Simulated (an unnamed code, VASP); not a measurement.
# Cross-check of SnSe (puckered SnSe, 1 layer) between VASP and the unnamed code

Aim: how closely do two programs agree when they are given the same cell, functional and k mesh? Of the first pair: The structure shown is the start of the unnamed-code relaxation below; VASP solves that cell, so the two are compared at the walk's first step.

Program: the unnamed code. Level of theory: plane waves, with VASP 6.6.1 beside it; PBE. Results are calculated unless marked as measured.

## 1. The starting structure

The cell holds 4 atoms: 2 Sn and 2 Se. Cell: a = 4.400 Å, b = 4.290 Å, c = 19.794 Å, α = 90.0°, β = 90.0°, γ = 90.0°. Vacuum lies along c.

## 2. The unnamed code: relaxation, PBE

The unnamed code runs on its default PAW (the set named soft_2) files.

The two programs are compared at the cell with which this relaxation starts, whose forces are those of its first step.

File input.yaml:

```yaml
crystal:
  lattice:
    - [4.4, 0.0, 0.0]
    - [0.0, 4.29, 0.0]
    - [0.0, 0.0, 19.7936]
  atoms:
    - { symbol: Sn, position: [0.06, 0.0, 0.4294317355] }
    - { symbol: Se, position: [0.44, 0.5, 0.4344838736] }
    - { symbol: Se, position: [0.94, 0.0, 0.5655161264] }
    - { symbol: Sn, position: [0.56, 0.5, 0.5705682645] }
kpoints:
  mp_grid: { grid: [8, 8, 1] }
hamiltonian:
  xc: pbe
scf:
  occupations: { method: fermi_dirac, width: 0.05 }
  convergence: { dr2_threshold: 1.0e-08 }
efield:
  axis: 3
  dipole_correction: true
  ramp_position: 0.97
  ramp_width: 0.04
relax:
  f_tol: 0.01
  cell: { fix: [c, alpha, beta] }
output:
  write_potential: true
  write_density: true
  volumetric_format: npy
```

Started as:

```console
$ dft run input.yaml --threads 4 --pin off --max-ram 8192MiB --backend cpu --events-out ev --progress --plain --runs-dir out
```

Numbers of over 12 decimals in the logs are rounded to 6 here.

Output:

```text
Warning: relax.cell: scf.convergence.dr2_threshold = 1e-8 eV is looser than the 4e-10 eV advised for a relaxation that steers and ends on the stress (1e-10 eV for each atom of the cell: 4). What an SCF threshold leaves in a stress goes as its square root, and in the free energy as the threshold itself, and one threshold admits the most on a small cell: [figures from the program's tests cut] Set scf.convergence.dr2_threshold to 4e-10 eV or tighter. The threshold is an SCF's pass mark: one that does not reach it within its budget of iterations ends unconverged, or closes short of it on a stop that the run arms, and scf.convergence.dr2_threshold's page says what that costs each kind of run
Engine: dft, aarch64-unknown-linux-gnu
Pseudopotentials: kind: paw
Pseudopotential: Sn, paw, valence charge 14, recommended cutoff 420 eV (normal), Sn.paw
Pseudopotential: Se, paw, valence charge 16, recommended cutoff 420 eV (normal), Se.paw
Functional definition: PBE
  parameter kappa = 0.804
  parameter beta = 0.066725
  exchange = pbe_x(kappa = kappa, mu = beta*pi^2/3)
  correlation = pbe_c(beta = beta)
Crystal: 4 atoms, lattice volume = 373.624 Å³
Basis set: ecut = 420 eV, 7315 PW (Γ), exchange–correlation on 60×60×270 points (8 copies of the dense FFT grid, shifted against one another)
Bands: 36, of which v1, the nominal top of the filled ones, is band 30 counted from 1 (29 counted from 0)
Symmetry: 2 space group operations
k-points: 25 of 64 (time reversal used)
Non-local potential: Sn, projectors of the file, l = 0: 2, l = 1: 2, l = 2: 2, l = 3: 2
Non-local potential: Se, projectors of the file, l = 0: 2, l = 1: 2, l = 2: 3, l = 3: 1
PAW form: soft (Blöchl's): semilocal exchange-correlation on the pseudo side does not see the compensation charge
PAW one-centre angular grid: Sn, 590 points (default); XC on 64 Gauss nodes
PAW one-centre angular grid: Se, 590 points (default); XC on 64 Gauss nodes
Initial density: superposition of atomic densities (neutral atoms: chi_scale 0, normalization atom), corrected by the library's trained network
Initial wavefunctions: pseudopotential atomic-orbital guess
Functional: x = pbe(κ = 0.804, μ = 0.219515), c = pbe(β = 0.066725)
SCF iter   1: F=—  HF=-22987.985409 eV  |F-HF|=—  |Δ(HF+E_count)|=         —  Δρ=9.92e-4  dr2=6.19e-3  ethr=1.77e-3  p=-0.000 e·Å  D=-4.59e-6 V/Å  ΔV_dip=0.00 eV  dr2_dipole=1.36e-8  V_vac-E_F(+/−)=4.10/4.10 eV  ⟨swp⟩=8.6  Hψ=4121  notcnv=0
efield: sawtooth ramp at fractional position 0.9700 (set: `efield.ramp_position`, or a place that a band, a saddle search or an elastic batch's reference lends), width 0.0400; the density the first Hamiltonian is built on has a dipole p = -0.000 e·Å; the dipole correction subtracts the counter field D = -4.59e-6 V/Å, which shifts the + side's vacuum level by +0.00 eV against the − side's; the planar-averaged density in the ramp window peaks in size at 4.9e-6 e/Å³
preconditioner: auto → Resta (q_TF=auto, 2.011 Å⁻¹)  ε∞=2.0  [insulator: Δε(μ)=1.280 eV  Ē_g=8.507 eV  σ=0.050 eV  W_gap=1.00  n_scr=48 (ndim 8)  ℏωp=8.6 eV  f_vac=0.662  D(μ)=0.00/eV (n_scr^D=0)  ε∞_Penn≈2.0  vacuum switching on, ρ_ref=5.2e-3 e/Å³]
SCF iter   2: F=—  HF=-22987.984943 eV  |F-HF|=—  |Δ(HF+E_count)|=   4.66e-4  Δρ=5.05e-4  dr2=1.48e-3  ethr=1.03e-5  p=-0.000 e·Å  D=-3.08e-5 V/Å  ΔV_dip=0.00 eV  dr2_dipole=8.73e-8  V_vac-E_F(+/−)=4.06/4.06 eV  ⟨swp⟩=2.0  Hψ=1643  notcnv=0  defer=8
SCF iter   3: F=—  HF=-22987.985096 eV  |F-HF|=—  |Δ(HF+E_count)|=   1.53e-4  Δρ=2.21e-4  dr2=2.63e-4  ethr=2.46e-6  p=0.000 e·Å  D=5.47e-5 V/Å  ΔV_dip=-0.00 eV  dr2_dipole=2.30e-7  V_vac-E_F(+/−)=4.03/4.03 eV  ⟨swp⟩=2.9  Hψ=1379  notcnv=0  defer=8
SCF iter   4: F=—  HF=-22987.985276 eV  |F-HF|=—  |Δ(HF+E_count)|=   1.80e-4  Δρ=6.70e-5  dr2=3.32e-5  ethr=4.38e-7  p=-0.000 e·Å  D=-1.62e-4 V/Å  ΔV_dip=0.00 eV  dr2_dipole=2.49e-6  V_vac-E_F(+/−)=4.01/4.00 eV  ⟨swp⟩=2.3  Hψ=1347  notcnv=0  defer=8
SCF iter   5: F=—  HF=-22987.985273 eV  |F-HF|=—  |Δ(HF+E_count)|=   3.10e-6  Δρ=3.67e-5  dr2=2.95e-5  ethr=5.53e-8  p=0.001 e·Å  D=3.12e-4 V/Å  ΔV_dip=-0.01 eV  dr2_dipole=8.21e-6  V_vac-E_F(+/−)=3.99/4.00 eV  ⟨swp⟩=2.0  Hψ=1370  notcnv=0  defer=8
SCF iter   6: F=—  HF=-22987.985270 eV  |F-HF|=—  |Δ(HF+E_count)|=   2.98e-6  Δρ=1.99e-5  dr2=5.79e-6  ethr=4.91e-8  p=-0.000 e·Å  D=-1.13e-4 V/Å  ΔV_dip=0.00 eV  dr2_dipole=1.21e-6  V_vac-E_F(+/−)=4.00/3.99 eV  ⟨swp⟩=2.0  Hψ=985  notcnv=0  defer=8
[...]
efield: sawtooth ramp at fractional position 0.9700 (set: `efield.ramp_position`, or a place that a band, a saddle search or an elastic batch's reference lends), width 0.0400; the density the first Hamiltonian is built on has a dipole p = 0.000 e·Å; the dipole correction subtracts the counter field D = 8.26e-6 V/Å, which shifts the + side's vacuum level by -0.00 eV against the − side's; the planar-averaged density in the ramp window peaks in size at 8.0e-6 e/Å³
eigensolver tolerance schedule: the retry pair's looser diagonalisation over-reported the residual by 510.48 of it (diagonalisation noise at 0.11 of the residual, at the tolerance the schedule requests for it); recorded, not acted on — ethr = c·dr2/N_el stays at c = 1.0e-1
preconditioner: auto → Resta (q_TF=auto, 2.010 Å⁻¹)  ε∞=2.1  [insulator: Δε(μ)=1.122 eV  Ē_g=8.279 eV  σ=0.050 eV  W_gap=1.00  n_scr=48 (ndim 8)  ℏωp=8.6 eV  f_vac=0.664  D(μ)=0.00/eV (n_scr^D=0)  ε∞_Penn≈2.1  vacuum switching on, ρ_ref=5.0e-3 e/Å³]
SCF iter   2: F=—  HF=-22988.156758 eV  |F-HF|=—  |Δ(HF+E_count)|=   2.11e-3  Δρ=4.76e-5  dr2=1.85e-7  ethr=1.19e-9  p=0.000 e·Å  D=1.10e-5 V/Å  ΔV_dip=-0.00 eV  dr2_dipole=2.91e-10  V_vac-E_F(+/−)=3.88/3.88 eV  ⟨swp⟩=3.0  Hψ=1789  notcnv=0
SCF iter   3: F=—  HF=-22988.157919 eV  |F-HF|=—  |Δ(HF+E_count)|=   1.16e-3  Δρ=3.58e-6  dr2=4.30e-8  ethr=3.08e-10  p=-0.000 e·Å  D=-5.59e-7 V/Å  ΔV_dip=0.00 eV  dr2_dipole=9.63e-9  V_vac-E_F(+/−)=3.88/3.88 eV  ⟨swp⟩=4.0  Hψ=1647  notcnv=0
SCF iter   4: F=—  HF=-22988.157939 eV  |F-HF|=—  |Δ(HF+E_count)|=   1.98e-5  Δρ=1.10e-6  dr2=2.56e-8  ethr=7.17e-11  p=0.000 e·Å  D=1.81e-5 V/Å  ΔV_dip=-0.00 eV  dr2_dipole=7.75e-9  V_vac-E_F(+/−)=3.88/3.88 eV  ⟨swp⟩=3.5  Hψ=1546  notcnv=0
SCF iter   5: F=-22988.157941 eV  HF=-22988.157941 eV  |F-HF|=4.19e-7  |Δ(HF+E_count)|=   1.67e-6  Δρ=4.14e-7  dr2=1.14e-9  ethr=1.67e-11  p=0.000 e·Å  D=9.96e-6 V/Å  ΔV_dip=-0.00 eV  dr2_dipole=5.40e-11  V_vac-E_F(+/−)=3.88/3.88 eV  ⟨swp⟩=8.5  Hψ=5408  notcnv=0
SCF 6 converged in 5 iterations: F = -22988.157941 eV  dr2 = 1.14e-9
relax step   6: F+E_penalty+E_count = -22988.15794115 eV  Δ(F+E_penalty+E_count) = -6.475e-5 eV  max|allowed force component| = 9.068e-3 eV/Å  Δτ_max = 0.0000 Å  P = +0.009 GPa  Ω = 375.115 Å³  fix = [c, alpha, beta]  reactions: c +0.017 GPa; beta +0.000 GPa/rad  stress off target by 2.51e-2 GPa on what of the cell is left free  SCF on the basis re-selected at this cell (its energy is not comparable with the rows above)  (5 SCF iters)
basis re-selected at this cell: Δ(F+E_penalty+E_count) = -6.475e-5 eV, ΔP = -0.001 GPa vs the last step (what re-selecting the basis moved, of the pressure what is left beyond the Pulay correction that the steps carried, after the strain that the cell walked since its last selection, with what the two solves' SCF thresholds leave and, on support functions, any second-order correction that the steps lacked; it is no m [...]
WARN: The input density's exchange-correlation potential varies sharply where the density is thin. Do not read a vacuum level from v_tot or v_xc, or from such a field of the output density. On a cell that repeats whose density bears no net charge and no dipole along the vacuum's axis use v_es (v_loc + v_h of the components); under efield.dipole_correction with no amplitude use v_es + v_field, which holds any external [...]
SCF converged after 5 iterations
Free energy (F): -22988.157941 eV
Harris-Foulkes:  -22988.157941 eV  (|F-HF|=4.19e-7)
Internal energy: -22988.157940 eV  (E = F + TS)
E sigma→0 (E₀):  -22988.157941 eV
Entropy (-TS):   -0.000001 eV (-0.000 meV/atom)
Fermi energy:    -0.077650 eV
Dipole field:    D = 0.000003 V/Å  (p = 0.000006 e·Å, saw-weighted, corrected)
Work function:   Φ+ = 3.8793 eV   Φ− = 3.8793 eV
Levels:          The Fermi level and band energies are counted from a zero that moves with the ramp; work functions are not
--- Per-component energies (eV) ---
  E_band       = -1507.396721
  E_kinetic    = 605.833597
  E_local      = -38608.107903  (includes V_loc(G=0)·N_el)
  E_nonlocal   = -1257.173094
  E_hartree    = 19201.142523
  E_xc         = -973.930652
  E_vxc        = -387.957171  (∫ρ·V_xc dr)
  E_paw        = -12088.821034  (= ΣΔE_a)
  E_vpaw       = -262.282505  (= ΣTr[D̂ρ^β])
  E_aug_tail   = -0.001198  (compensation charges beyond the density's cutoff)
  E_efield     = 0.000000  (sawtooth field / dipole correction)
  E_vefield    = -0.000033  (∫n·V_field dr)
  E_ewald      = 10132.899821
  E_smearing   = -0.000001  (= −TS)
  E_closure    = 0.000000  (closes the sum)
  Σ components = -22988.157941   (vs F -22988.157941, Δ=0.00e0)
--- Forces (eV/Å), atoms counted from 1 ---
  atom   1  Sn     0.00008109    -0.00000000    -0.00556084
  atom   2  Se    -0.00007324     0.00000000    -0.00901224
  atom   3  Se    -0.00009643     0.00000000     0.00906883
  atom   4  Sn     0.00008711    -0.00000000     0.00550619
  max |Σ_I F_I| component: 1.94e-6 eV/Å
--- Stress (GPa, compression-positive) ---
       -0.015361      -0.000000      -0.000010
       -0.000000       0.025097       0.000000
       -0.000010       0.000000       0.016678
  P = ⅓ Tr σ = 0.0088 GPa (0.088 kbar)
--- Band table (eV; the first three rows and the last of 25) ---
  k-point 0: bands = [... 26 lower, -3.5680, -2.4198, -2.3919, -1.1755, 0.9363, 2.6491, 3.1555, 3.2968, ... 2 higher]
  k-point 1: bands = [... 26 lower, -3.3892, -2.4103, -2.0568, -1.2279, 0.9896, 2.6765, 2.8814, 2.9368, ... 2 higher]
  k-point 2: bands = [... 26 lower, -3.0120, -2.2624, -1.4478, -1.4060, 1.1983, 1.4768, 2.0881, 2.6594, ... 2 higher]
  k-point 24: bands = [... 26 lower, -3.8721, -3.8721, -2.3060, -2.3060, 2.6526, 2.6527, 4.1927, 4.1927, ... 2 higher]
--- Relaxed structure (5 steps of the walk, 5 accepted, 1 SCFs on fresh bases) ---
  F+E_penalty+E_count = -22988.15794115 eV   max|allowed force component| = 9.068e-3 eV/Å   (the final SCF, on the basis selected at the relaxed cell)
  cell:  # Å, volume = 375.1148 Å³
    - [4.432308, 0.0, 0]
    - [0.0, 4.275722, 0.0]
    - [0, 0.0, 19.7936]
  atoms:
    - { symbol: Sn, position: [0.029516, 0.0, 0.430194] }
    - { symbol: Se, position: [0.470484, 0.500000, 0.432872] }
    - { symbol: Se, position: [0.970485, 0.0, 0.567128] }
    - { symbol: Sn, position: [0.529516, 0.500000, 0.569806] }
```

The job ended after 44 s (4 threads of Arm Neoverse V2, shared host; peak memory 0.79 GiB).

## 3. VASP: single point, PBE, start cell, pair 1

The same cell, functional, mesh and smearing now go to VASP, with its own data sets.

Lines of VASP's logs that name or quote its potential files are left out.

File INCAR:

```
SYSTEM = SnSe
PREC = Accurate
ENCUT = 400
EDIFF = 1E-06
NELM = 120
ISMEAR = -1
SIGMA = 0.05
LREAL = .FALSE.
ALGO = Normal
GGA = PE
NBANDS = 26
LORBIT = 11
LWAVE = .FALSE.
LCHARG = .FALSE.
ISIF = 2
LDIPOL = .TRUE.
IDIPOL = 3
DIPOL = 0.5 0.5 0.5
LVHAR = .TRUE.
LASPH = .TRUE.
GGA_COMPAT = .FALSE.
EFERMI = MIDGAP
NELMDL = -8
KPAR = 2
```

File POSCAR:

```
SnSe
1.0
    4.4000000000      0.0000000000      0.0000000000
    0.0000000000      4.2900000000      0.0000000000
    0.0000000000      0.0000000000     19.7936000000
Sn Se
2 2
Direct
    0.0600000000      0.0000000000      0.4294317355
    0.5600000000      0.5000000000      0.5705682645
    0.4400000000      0.5000000000      0.4344838736
    0.9400000000      0.0000000000      0.5655161264
```

File KPOINTS:

```
Automatic mesh
0
Gamma
8 8 1
0 0 0
```

PAW data sets: Sn_d and Se (PBE family, release 64).

Started as:

```console
$ mpirun -np 2 vasp_std
```

Output:

```text
[banner, memory and clock lines left out]
running    2 mpi-ranks, on    1 nodes
 distrk:  each k-point on    1 cores,    2 groups
 distr:  one band on    1 cores,    1 groups

 POSCAR found type information on POSCAR SnSe
 POSCAR found :  2 types and       4 ions
 LDA part: xc-table for (Slater+PW92), standard interpolation
 POSCAR, INCAR and KPOINTS ok, starting setup
 FFT: planning ... GRIDC
 FFT: planning ... GRID_SOFT
 FFT: planning ... GRID
 WAVECAR not read
 entering main loop
       N       E                     dE             d eps       ncg     rms          rms(c)
DAV:   1     0.278552090522E+03    0.27855E+03   -0.15981E+04  1556   0.109E+03
DAV:   2     0.153172406359E+02   -0.26323E+03   -0.25917E+03  1560   0.271E+02
DAV:   3    -0.154606466144E+02   -0.30778E+02   -0.30648E+02  1640   0.113E+02
DAV:   4    -0.165247131756E+02   -0.10641E+01   -0.10610E+01  1540   0.246E+01
DAV:   5    -0.165602277422E+02   -0.35515E-01   -0.35479E-01  1748   0.436E+00
DAV:   6    -0.165616076710E+02   -0.13799E-02   -0.13798E-02  1822   0.772E-01
DAV:   7    -0.165616419402E+02   -0.34269E-04   -0.34269E-04  1926   0.107E-01
DAV:   8    -0.165616424978E+02   -0.55761E-06   -0.55748E-06  1792   0.150E-02    0.487E+00
DAV:   9    -0.161195418307E+02    0.44210E+00   -0.10810E+00  1726   0.534E+00    0.307E+00
DAV:  10    -0.160979640407E+02    0.21578E-01   -0.35610E-01  1654   0.240E+00    0.109E+00
DAV:  11    -0.160897383537E+02    0.82257E-02   -0.45784E-02  1658   0.135E+00    0.262E-01
DAV:  12    -0.160873054241E+02    0.24329E-02   -0.63728E-03  1658   0.491E-01    0.101E-01
DAV:  13    -0.160865641138E+02    0.74131E-03   -0.79726E-04  1674   0.143E-01    0.501E-02
DAV:  14    -0.160860637085E+02    0.50041E-03   -0.12206E-03  1822   0.123E-01    0.478E-02
[...]
DAV:  18    -0.160868695179E+02   -0.14743E-03   -0.18017E-05  1304   0.132E-02    0.370E-03
DAV:  19    -0.160869277421E+02   -0.58224E-04   -0.55894E-06  1324   0.753E-03    0.219E-03
DAV:  20    -0.160869475490E+02   -0.19807E-04   -0.27325E-06  1300   0.438E-03    0.188E-03
DAV:  21    -0.160869918154E+02   -0.44266E-04   -0.28178E-06  1194   0.502E-03    0.123E-03
DAV:  22    -0.160870069470E+02   -0.15132E-04   -0.55056E-07  1208   0.239E-03    0.762E-04
DAV:  23    -0.160870191571E+02   -0.12210E-04   -0.77513E-07  1146   0.213E-03    0.240E-04
DAV:  24    -0.160870211273E+02   -0.19702E-05   -0.84396E-08  1168   0.109E-03    0.166E-04
DAV:  25    -0.160870216590E+02   -0.53169E-06   -0.16047E-08  1030   0.473E-04
   1 F= -.16087022E+02 E0= -.16087022E+02  d E =-.246207E-06
```

(Continued in part 2 of 2.)

[Lines on the potential files, build, host, timing and source positions are cut from VASP's logs without a mark.]

[Logs are printed without paths, hosts, clocks, repeated set-up lines and the standing remarks that a program may print on its own settings, such as how far it seeks lower states.]

[Hosts, paths, dates, database ids (printed as entryN), source tags and the programs' standing remarks are cut or masked in the printed files.]

[VASP runs that did not converge can be left out without a line of their own.]
